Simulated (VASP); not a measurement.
Calculation: PBE GGA, VASP's PBE PAW potentials (set 64) (plane waves; VASP).

VASP input:

**INCAR**
```
ISMEAR=1   # Methfessel-Paxton
GGA=PE   # PBE
LREAL=.False.   # projection in real space or not
SYSTEM=W
SIGMA=0.1   # width (eV)
LWAVE=.False.
ALGO=Normal
PREC=Accurate
LCHARG=.False.
NELM=100   # most electronic steps
ISIF=2   # forces and stress, cell fixed
LMAXMIX=6
ENCUT=400   # plane-wave cut-off (eV)
LASPH=.True.   # aspherical one-centre terms
EDIFF=1E-6   # SCF stop (eV)
```

File KPOINTS:
```
Automatic mesh
0
Gamma
14 14 14
0 0 0
```

File POSCAR:
```
W
1.0
 -1.6062620000   1.6082280000   1.5866090000
  1.6062620000  -1.6082280000   1.5866090000
  1.6062620000   1.6082280000  -1.5866090000
W
1
Cartesian
  0.0000000000   0.0000000000   0.0000000000
```

POTCAR, in this order: W_sv (PBE.64 set). Program: vasp_std.

The run wrote:

File OSZICAR:
```
       N       E                     dE             d eps       ncg     rms          rms(c)
DAV:   1     0.651030208362E+02    0.65103E+02   -0.68579E+03  9504   0.121E+03
DAV:   2    -0.122297834553E+02   -0.77333E+02   -0.74527E+02 10087   0.294E+02
DAV:   3    -0.135860972700E+02   -0.13563E+01   -0.13409E+01 10766   0.394E+01
DAV:   4    -0.135932228100E+02   -0.71255E-02   -0.71216E-02 10225   0.308E+00
DAV:   5    -0.135932799726E+02   -0.57163E-04   -0.57162E-04 10579   0.279E-01    0.196E+01
DAV:   6    -0.130812309961E+02    0.51205E+00   -0.62101E-01 10097   0.104E+01    0.761E+00
DAV:   7    -0.129478076878E+02    0.13342E+00   -0.32203E-01 10547   0.702E+00    0.721E-01
DAV:   8    -0.129431118242E+02    0.46959E-02   -0.35527E-03  9755   0.845E-01    0.107E-01
DAV:   9    -0.129431326828E+02   -0.20859E-04   -0.70214E-05 10874   0.105E-01    0.555E-02
DAV:  10    -0.129431303137E+02    0.23691E-05   -0.10212E-05 10157   0.466E-02    0.146E-02
DAV:  11    -0.129431309502E+02   -0.63651E-06   -0.23767E-07  5392   0.542E-03
   1 F= -.12943131E+02 E0= -.12943048E+02  d E =-.249614E-03
```

File OUTCAR:
```
------------------------ aborting loop because EDIFF is reached ----------------------------------------
  FORCE on cell =-STRESS in cart. coord.  units (eV):
  Direction    XX          YY          ZZ          XY          YZ          ZX
  --------------------------------------------------------------------------------------
  Total       -0.5053558     -0.5344392     -0.1280294      0.0000000      0.0000000     -0.0000000
  in kB      -49.3871484    -52.2293960    -12.5119879      0.0000000      0.0000000     -0.0000000
  external PRESSURE =     -38.0428441 kB  Pullay stress =       0.0000000 kB
  volume of cell :       16.39
      direct lattice vectors                 reciprocal lattice vectors
    -1.606262000  1.608228000  1.586609000     0.000000000  0.310901191  0.315137504
     1.606262000 -1.608228000  1.586609000     0.311281721  0.000000000  0.315137504
     1.606262000  1.608228000 -1.586609000     0.311281721  0.310901191  0.000000000
 POSITION                                       TOTAL-FORCE (eV/Angst)
 -----------------------------------------------------------------------------------
      0.00000      0.00000      0.00000         0.000000      0.000000     -0.000000
 -----------------------------------------------------------------------------------
    total drift:                                0.000000      0.000000      0.000000
  FREE ENERGIE OF THE ION-ELECTRON SYSTEM (eV)
  ---------------------------------------------------
  free  energy   TOTEN  =       -12.9431309502 eV

  energy  without entropy=      -12.9428813358  energy(sigma->0) =      -12.94304775
```
(Selected blocks of OUTCAR.)

The compound is W in the bcc structure. The cell was not relaxed at this level, and the lattice is strained from cubic to body-centred orthorhombic.
